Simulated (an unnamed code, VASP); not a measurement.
# Be (0001) in two plane-wave programs, part 2 of 2

Aim: how closely do two programs agree when they are given the same cell, functional and k mesh? The cell is taken from a series of runs on this material, whose earlier steps may have relaxed, scaled, displaced or heated it; both programs get it as it stands.

VASP 6.6.1 and the unnamed code.

So far: The starting structure; VASP: single point, HSE06.

### Step 3. The unnamed code: single point, HSE06

Level of this step: the unnamed code beside VASP: Kohn-Sham DFT, plane waves, HSE06 (unnamed code).

The unnamed code runs on its default PAW (the set named soft_2) files.

The same cell, functional, mesh and smearing now go to the unnamed code, which takes its cutoff from its data sets.

input.yaml reads:

```yaml
crystal:
  lattice:
    - [2.29, 0.0, 0.0]
    - [-1.145, 1.9831981747, 0.0]
    - [0.0, 0.0, 20.17686]
  atoms:
    - { symbol: Be, position: [0.0, 0.0, 0.3221512168] }
    - { symbol: Be, position: [0.6666666667, 0.3333333333, 0.4110756084] }
    - { symbol: Be, position: [0.0, 0.0, 0.5] }
    - { symbol: Be, position: [0.6666666667, 0.3333333333, 0.5889243916] }
    - { symbol: Be, position: [0.0, 0.0, 0.6778487832] }
hamiltonian:
  xc: hse06
kpoints:
  mp_grid: { grid: [12, 12, 1] }
scf:
  occupations: { method: fermi_dirac, width: 0.1 }
  convergence: { dr2_threshold: 1.0e-09 }
efield:
  axis: 3
  dipole_correction: true
output:
  write_potential: true
  write_density: true
  volumetric_format: npy
```

Run with:

```
dft run input.yaml --threads 2 --pin off --max-ram 4096MiB --backend cpu --events-out ev --progress --plain --runs-dir out
```

Numbers of over 12 decimals in the logs are rounded to 6 here.

What it wrote:

```text
Engine: dft, aarch64-unknown-linux-gnu
Pseudopotentials: kind: paw
Pseudopotential: Be, paw, valence charge 2, recommended cutoff 420 eV (normal), Be.paw
Functional definition: HSE06
  parameter a = 0.25
  parameter omega = 0.11/bohr
  exchange = pbe_x - a*pbe_x_sr(omega) + a*exact_x_sr(omega)
  correlation = pbe_c
Crystal: 5 atoms, lattice volume = 91.634 Å³
Basis set: ecut = 420 eV, 1783 PW (Γ)
Bands: 10, of which v1, the nominal top of the filled ones, is band 5 counted from 1 (4 counted from 0)
Symmetry: 6 space group operations
k-points: 19 of 144 (time reversal used)
Non-local potential: Be, projectors of the file, l = 0: 2, l = 1: 2, l = 2: 1
PAW form: soft (Blöchl's): semilocal exchange-correlation on the pseudo side does not see the compensation charge
PAW frozen core: Be, regenerated for the run's functional, and the local potential with it (the file was generated under x = pbe(κ = 0.804, μ = 0.219515), c = pbe(β = 0.066725))
PAW one-centre angular grid: Be, 110 points (default); XC on 64 Gauss nodes
Initial density: superposition of atomic densities (neutral atoms: chi_scale 0, normalization atom), corrected by the library's trained network
Initial wavefunctions: pseudopotential atomic-orbital guess
Functional: x = pbe(κ = 0.804, μ = 0.219515), c = pbe(β = 0.066725), warm-up for x = pbe(κ = 0.804, μ = 0.219515) + 0.25 (exact − pbe) at short range (hse, ω = 0.207870 Å⁻¹), c = pbe(β = 0.066725); HSE06 as pw.x's `hse` composes it (authors' and Libxc's form: `xc: wpbeh`)
SCF iter   1: F=—  HF=-462.777237 eV  |F-HF|=—  |Δ(HF+E_count)|=         —  Δρ=2.22e-3  dr2=3.10e-2  ethr=1.77e-3  p=0.000 e·Å  D=4.72e-14 V/Å  ΔV_dip=-0.00 eV  dr2_dipole=1.31e-10  V_vac-E_F(+/−)=5.51/5.51 eV  ⟨swp⟩=10.9  Hψ=1315  notcnv=0
efield: sawtooth ramp at fractional position 0.9500 (placed from the atoms, in the widest stretch of the axis that holds none; the zero of the levels goes with the place), width 0.1000; the density the first Hamiltonian is built on has a dipole p = 0.000 e·Å; the dipole correction subtracts the counter field D = 4.72e-14 V/Å, which shifts the + side's vacuum level by -0.00 eV against the − side's; the planar-averaged density in the ramp window peaks in size at 1.4e-4 e/Å³
preconditioner: auto → none  [metal: Δε(μ)=0.167 eV  Ē_g=8.371 eV  σ=0.100 eV  W_gap=0.39  n_scr=12 (ndim 8)  ℏωp=12.3 eV  f_vac=0.437  D(μ)=1.68/eV (n_scr^D=10)  sad-step TF]
SCF iter   2: F=—  HF=-462.775139 eV  |F-HF|=—  |Δ(HF+E_count)|=   2.10e-3  Δρ=1.19e-3  dr2=7.85e-3  ethr=3.10e-4  p=-0.000 e·Å  D=-6.44e-8 V/Å  ΔV_dip=0.00 eV  dr2_dipole=4.00e-12  V_vac-E_F(+/−)=5.51/5.51 eV  ⟨swp⟩=2.5  Hψ=341  notcnv=0  defer=5  κ⁻¹=1.0e0(r=1)
iter 3 solved again at ethr=2.26e-6 eV; its pass at ethr=7.85e-5 eV (dr2=2.26e-4 eV) is discarded
SCF iter   3: F=—  HF=-462.774625 eV  |F-HF|=—  |Δ(HF+E_count)|=   5.15e-4  Δρ=2.07e-4  dr2=2.35e-4  ethr=2.26e-6  p=-0.000 e·Å  D=-7.37e-6 V/Å  ΔV_dip=0.00 eV  dr2_dipole=2.65e-7  V_vac-E_F(+/−)=5.41/5.41 eV  ⟨swp⟩=2.6  Hψ=660  notcnv=0  κ⁻¹=9.8e-3(r=2)
SCF iter   4: F=—  HF=-462.774678 eV  |F-HF|=—  |Δ(HF+E_count)|=   5.37e-5  Δρ=1.48e-4  dr2=3.27e-4  ethr=2.26e-6  p=0.000 e·Å  D=3.56e-4 V/Å  ΔV_dip=-0.01 eV  dr2_dipole=9.90e-5  V_vac-E_F(+/−)=5.41/5.42 eV  ⟨swp⟩=2.6  Hψ=316  notcnv=0  defer=2  κ⁻¹=5.9e-3(r=3)
SCF iter   5: F=—  HF=-462.775018 eV  |F-HF|=—  |Δ(HF+E_count)|=   3.39e-4  Δρ=4.80e-4  dr2=1.12e-2  ethr=2.26e-6  p=-0.001 e·Å  D=-2.95e-3 V/Å  ΔV_dip=0.06 eV  dr2_dipole=7.34e-3  V_vac-E_F(+/−)=5.43/5.37 eV  ⟨swp⟩=2.4  Hψ=313  notcnv=0  defer=2  κ⁻¹=2.3e-3(r=4)
SCF iter   6: F=—  HF=-462.774741 eV  |F-HF|=—  |Δ(HF+E_count)|=   2.77e-4  Δρ=2.28e-5  dr2=2.65e-6  ethr=2.26e-6  p=-0.000 e·Å  D=-1.45e-5 V/Å  ΔV_dip=0.00 eV  dr2_dipole=2.30e-9  V_vac-E_F(+/−)=5.37/5.37 eV  ⟨swp⟩=2.5  Hψ=329  notcnv=0  defer=2  κ⁻¹=2.0e-5(r=5)
SCF iter   7: F=—  HF=-462.774746 eV  |F-HF|=—  |Δ(HF+E_count)|=   4.82e-6  Δρ=1.44e-5  dr2=1.25e-6  ethr=2.65e-8  p=0.000 e·Å  D=2.94e-5 V/Å  ΔV_dip=-0.00 eV  dr2_dipole=4.65e-8  V_vac-E_F(+/−)=5.37/5.37 eV  ⟨swp⟩=3.4  Hψ=374  notcnv=0  defer=1  κ⁻¹=8.6e-6(r=6)
SCF iter   8: F=—  HF=-462.774746 eV  |F-HF|=—  |Δ(HF+E_count)|=   4.13e-7  Δρ=5.58e-6  dr2=2.12e-7  ethr=1.25e-8  p=-0.000 e·Å  D=-2.88e-5 V/Å  ΔV_dip=0.00 eV  dr2_dipole=1.86e-9  V_vac-E_F(+/−)=5.37/5.37 eV  ⟨swp⟩=2.3  Hψ=304  notcnv=0  κ⁻¹=4.1e-6(r=7)
SCF iter   9: F=—  HF=-462.774746 eV  |F-HF|=—  |Δ(HF+E_count)|=   4.72e-9  Δρ=1.38e-6  dr2=1.56e-9  ethr=2.12e-9  p=0.000 e·Å  D=1.33e-6 V/Å  ΔV_dip=-0.00 eV  dr2_dipole=9.10e-14  V_vac-E_F(+/−)=5.37/5.37 eV  ⟨swp⟩=2.4  Hψ=304  notcnv=0  κ⁻¹=3.7e-8(r=8)
[...]
SCF iter   8: F=—  HF=-463.161979 eV  |F-HF|=—  |Δ(HF+E_count)|=   2.17e-5  Δρ=5.15e-5  dr2=4.83e-6  ethr=2.78e-8  p=-0.000 e·Å  D=-1.42e-4 V/Å  ΔV_dip=0.00 eV  dr2_dipole=9.09e-8  V_vac-E_F(+/−)=5.56/5.55 eV  ⟨swp⟩=3.2  Hψ=395  notcnv=0  κ⁻¹=1.5e-5(r=5)
SCF iter   9: F=-463.161977 eV  HF=-463.161977 eV  |F-HF|=4.69e-8  |Δ(HF+E_count)|=   1.14e-6  Δρ=5.44e-6  dr2=3.52e-7  ethr=2.78e-8  p=-0.000 e·Å  D=-5.76e-6 V/Å  ΔV_dip=0.00 eV  dr2_dipole=4.97e-9  V_vac-E_F(+/−)=5.55/5.55 eV  ⟨swp⟩=2.4  Hψ=304  notcnv=0
SCF 2 stopped early in 9 iterations: F = -463.161977 eV  dr2 = 3.52e-7
  greatest PAW one-centre occupation: 0.366 electrons in one spin orbital (limit 2), on the Be atom at site 1 (counted from 0), in its partial waves of l = 0
hybrid outer 1: dexx = +1.275e-3 eV, tail = 1.01e-6 eV
Exchange kernel: α = 0.2500, screened, ω = 0.2079 Å⁻¹, Wigner–Seitz truncation, v(0) = 1046.4320 eV·Å³, q-mesh 12×12×1, nearest image of the exchange supercell L = 20.18 Å, pair-density grid 9×9×72, without the augmentation charges, whose exchange is taken in its separable form by FFT convolution over the k-point mesh (sized by the pseudopotential files, 15×15×135 at the most), smooth part of the exact exchange by density-matrix convolution
Frozen-core exchange: fock
SCF iter   1: F=—  HF=-463.161997 eV  |F-HF|=—  |Δ(HF+E_count)|=         —  Δρ=7.52e-6  dr2=1.21e-7  ethr=5.04e-8  p=-0.000 e·Å  D=-2.55e-5 V/Å  ΔV_dip=0.00 eV  dr2_dipole=1.75e-10  V_vac-E_F(+/−)=5.55/5.55 eV  ⟨swp⟩=8.0  Hψ=732  notcnv=0
efield: sawtooth ramp at fractional position 0.9500 (kept from the solve that this one continues, or follows in the run), width 0.1000; the density the first Hamiltonian is built on has a dipole p = -0.000 e·Å; the dipole correction subtracts the counter field D = -2.55e-5 V/Å, which shifts the + side's vacuum level by +0.00 eV against the − side's; the planar-averaged density in the ramp window peaks in size at 7.1e-6 e/Å³
preconditioner: auto → none  [metal: Δε(μ)=0.239 eV  Ē_g=9.496 eV  σ=0.100 eV  W_gap=0.48  n_scr=12 (ndim 8)  ℏωp=12.3 eV  f_vac=0.422  D(μ)=1.52/eV (n_scr^D=10)]
SCF iter   2: F=—  HF=-463.161997 eV  |F-HF|=—  |Δ(HF+E_count)|=   1.58e-7  Δρ=1.11e-5  dr2=4.91e-6  ethr=9.68e-10  p=-0.000 e·Å  D=-3.86e-5 V/Å  ΔV_dip=0.00 eV  dr2_dipole=2.67e-6  V_vac-E_F(+/−)=5.55/5.55 eV  ⟨swp⟩=3.1  Hψ=343  notcnv=0  κ⁻¹=1.0e0(r=1)
SCF iter   3: F=—  HF=-463.161997 eV  |F-HF|=—  |Δ(HF+E_count)|=   1.32e-7  Δρ=5.57e-6  dr2=7.08e-7  ethr=9.68e-10  p=0.000 e·Å  D=5.26e-5 V/Å  ΔV_dip=-0.00 eV  dr2_dipole=5.58e-7  V_vac-E_F(+/−)=5.55/5.55 eV  ⟨swp⟩=2.2  Hψ=298  notcnv=0  κ⁻¹=8.5e-3(r=2)
SCF iter   4: F=—  HF=-463.161997 eV  |F-HF|=—  |Δ(HF+E_count)|=   3.91e-8  Δρ=2.65e-6  dr2=1.71e-8  ethr=9.68e-10  p=-0.000 e·Å  D=-6.32e-6 V/Å  ΔV_dip=0.00 eV  dr2_dipole=2.26e-10  V_vac-E_F(+/−)=5.55/5.55 eV  ⟨swp⟩=2.5  Hψ=302  notcnv=0  κ⁻¹=3.6e-4(r=3)
SCF iter   5: F=—  HF=-463.161997 eV  |F-HF|=—  |Δ(HF+E_count)|=   2.75e-8  Δρ=2.69e-6  dr2=4.99e-8  ethr=1.25e-10  p=-0.000 e·Å  D=-6.04e-6 V/Å  ΔV_dip=0.00 eV  dr2_dipole=8.06e-10  V_vac-E_F(+/−)=5.55/5.55 eV  ⟨swp⟩=3.2  Hψ=347  notcnv=0  κ⁻¹=3.6e-4(r=3)
SCF iter   6: F=—  HF=-463.161997 eV  |F-HF|=—  |Δ(HF+E_count)|=   2.71e-9  Δρ=2.45e-6  dr2=8.12e-8  ethr=1.25e-10  p=0.000 e·Å  D=6.47e-6 V/Å  ΔV_dip=-0.00 eV  dr2_dipole=1.41e-10  V_vac-E_F(+/−)=5.55/5.55 eV  ⟨swp⟩=3.1  Hψ=344  notcnv=0  κ⁻¹=1.3e-4(r=4)
iter 7 solved again at ethr=1.00e-12 eV; its pass at ethr=1.25e-10 eV (dr2=7.29e-12 eV) is discarded
SCF iter   7: F=-463.161997 eV  HF=-463.161997 eV  |F-HF|=2.33e-12  |Δ(HF+E_count)|=   8.98e-9  Δρ=1.01e-7  dr2=1.71e-10  ethr=1.00e-12  p=0.000 e·Å  D=8.67e-7 V/Å  ΔV_dip=-0.00 eV  dr2_dipole=1.26e-14  V_vac-E_F(+/−)=5.55/5.55 eV  ⟨swp⟩=3.1  Hψ=660  notcnv=0
SCF 3 converged in 7 iterations: F = -463.161997 eV  dr2 = 1.71e-10
  greatest PAW one-centre occupation: 0.366 electrons in one spin orbital (limit 2), on the Be atom at site 3 (counted from 0), in its partial waves of l = 0
hybrid outer 2: dexx = +3.078e-8 eV, tail = 4.42e-10 eV, Δε = 6.29e-4 eV (about 1.39e-5 eV left of the loop's levels)
WARN: The output density's exchange-correlation potential varies sharply where the density is thin. Do not read a vacuum level from v_tot or v_xc, or from such a field of the output density. On a cell that repeats whose density bears no net charge and no dipole along the vacuum's axis use v_es (v_loc + v_h of the components); under efield.dipole_correction with no amplitude use v_es + v_field, which holds any externa [...]
hybrid SCF converged: 2 outer / 16 inner (+10 warm-up), last move |dexx| = 3.08e-8 eV, tail = 4.42e-10 eV
Stability not checked: this state was not tested for a lower state beside it, because the functional holds exact exchange (a hybrid, or Hartree-Fock), whose exchange loop this test does not read (fock_operator; see scf.lower_state_search)
Free energy (F): -463.161997 eV
Frozen-core exchange: fock
Harris-Foulkes:  -463.161997 eV  (|F-HF|=2.33e-12)
Internal energy: -463.113757 eV  (E = F + TS)
E sigma→0 (E₀):  -463.137877 eV
Entropy (-TS):   -0.048240 eV (-9.648 meV/atom)
Fermi energy:    0.107089 eV
Dipole field:    D = 0.000001 V/Å  (p = 0.000000 e·Å, saw-weighted, corrected)
Work function:   Φ+ = 5.5543 eV   Φ− = 5.5542 eV
Levels:          The Fermi level and band energies are counted from a zero that moves with the ramp; work functions are not
--- Per-component energies (eV) ---
  E_band       = -43.266847
  E_kinetic    = 98.288150
  E_local      = -2049.121438  (includes V_loc(G=0)·N_el)
  E_nonlocal   = 21.956338
  E_hartree    = 1000.001933
  E_xc         = -79.868127
  E_vxc        = -82.872095  (∫ρ·V_xc dr)
  E_exx        = -12.379834  (= α·E_x^exact, valence–valence)
  E_paw        = -301.850224  (= ΣΔE_a)
  E_vpaw       = -6.761955  (= ΣTr[D̂ρ^β])
  E_aug_tail   = -0.000003  (compensation charges beyond the density's cutoff)
  E_efield     = 0.000000  (sawtooth field / dipole correction)
  E_vefield    = 0.000000  (∫n·V_field dr)
  E_ewald      = 859.902284
  E_core_change = -0.042836  (= ΣΔE_core)
  E_smearing   = -0.048240  (= −TS)
  E_closure    = -0.000000  (closes the sum)
  Σ components = -463.161997   (vs F -463.161997, Δ=-5.68e-14)
--- Band table (eV; the first three rows and the last of 19) ---
  k-point 0: bands = ["-11.5843", "-10.4613", "-8.7964", "-6.5571", "-3.2301", "-2.3160", "3.9423", "5.2190"]
  k-point 1: bands = ["-11.3612", "-10.2360", "-8.5665", "-6.3158", "-2.9792", "-2.0194", "4.0925", "5.4587"]
  k-point 2: bands = ["-10.6905", "-9.5602", "-7.8791", "-5.5993", "-2.2461", "-1.1349", "4.4980", "6.1573"]
  k-point 18: bands = ["-1.3268", "-0.4572", "-0.3680", "-0.3102", "0.0009", "1.0519", "1.0525", "1.9383"]
  guard bands above this table: 2 of the run's 10 bands. The solve was not asked for them (output.publish_guard_bands: true or output.eigenvalues: true publishes all)
```

Elapsed: 37 s, on 2 threads of Arm Neoverse N1, shared host; peak memory 1.4 GiB.

### Step 4. Differences

Known differences besides the potentials themselves: exact exchange at q = 0 is treated differently, which shows on coarse meshes; VASP keeps PBE cores, the unnamed code makes them for the functional; the cutoff is 420 eV in the unnamed code and 400 eV in VASP; VASP takes a coarser grid for exact exchange (PRECFOCK = Fast). Total energies have different zeros and are not compared.

Both answers:

| quantity | unnamed code | VASP | difference |
| --- | --- | --- | --- |
| work function, lower of the two faces (eV) | 5.55 | 5.52 | +0.03 |
| work function, higher of the two faces (eV) | 5.55 | 5.52 | +0.03 |

Where the cell holds vacuum, a pressure given here is an average over it and none of the material.

### Step 5. What came out

| Item | Value |
| --- | --- |
| difference in work function, higher of the two faces (single point, HSE06) | 0.032 eV |

What this shows: The difference in work function, higher of the two faces is 0.032 eV (single point, HSE06). How closely two codes agree says nothing of how well the functional describes the real material.

[Lines on the potential files, build, host, timing and source positions are cut from VASP's logs without a mark.]

[Logs are printed without paths, hosts, clocks, repeated set-up lines and the standing remarks that a program may print on its own settings, such as how far it seeks lower states.]

[Hosts, paths, dates, database ids (printed as entryN), source tags and the programs' standing remarks are cut or masked in the printed files.]

[VASP runs that did not converge can be left out without a line of their own.]
